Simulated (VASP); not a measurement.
These are PBE GGA, VASP's PBE PAW potentials (set 64) (plane waves; VASP) values and carry that method's errors.

VASP ran on this input.

### POSCAR
```
HgS
1
    0.0000000000     2.9997769837     2.9997769837
    2.9997769837     0.0000000000     2.9997769837
    2.9997769837     2.9997769837     0.0000000000
Hg S
1 1
Direct
  1.0000000000   1.0000000000   1.0000000000
  0.2500000000   0.2500000000   0.2500000000
```

**INCAR**
```
# general
SYSTEM   =  HgS
PREC     =  Accurate
ENCUT    =  480
LREAL    =  .False.
LASPH    =  .True.

# electronic loop
EDIFF    =  1E-7
NELM     =  100
ALGO     =  Normal
LMAXMIX  =  6

# smearing
ISMEAR   =  1
SIGMA    =  0.1

# functional
GGA      =  PE

# ions
ISIF     =  2

# output
LWAVE    =  .False.
LCHARG   =  .False.
```

**KPOINTS**
```
Automatic
0
Gamma
10 10 10
0 0 0
```

POTCAR, in this order: Hg S (PBE.64 set). Program: vasp_std.

What will the output report for the number of irreducible k-points (NKPTS), number of bands (NBANDS), largest plane-wave count, number of space-group operations, FFT grid (NGX, NGY, NGZ)?

| Property | Value |
|---|---|
| number of irreducible k-points (NKPTS) | 47 |
| number of bands (NBANDS) | 13 |
| largest plane-wave count | 1308 |
| number of space-group operations | 24 |
| FFT grid (NGX, NGY, NGZ) | 30 × 30 × 30 |

The compound is HgS in the zinc blende structure, metacinnabar; cinnabar is the stable form. It was relaxed first, which changed the volume by +8 %.
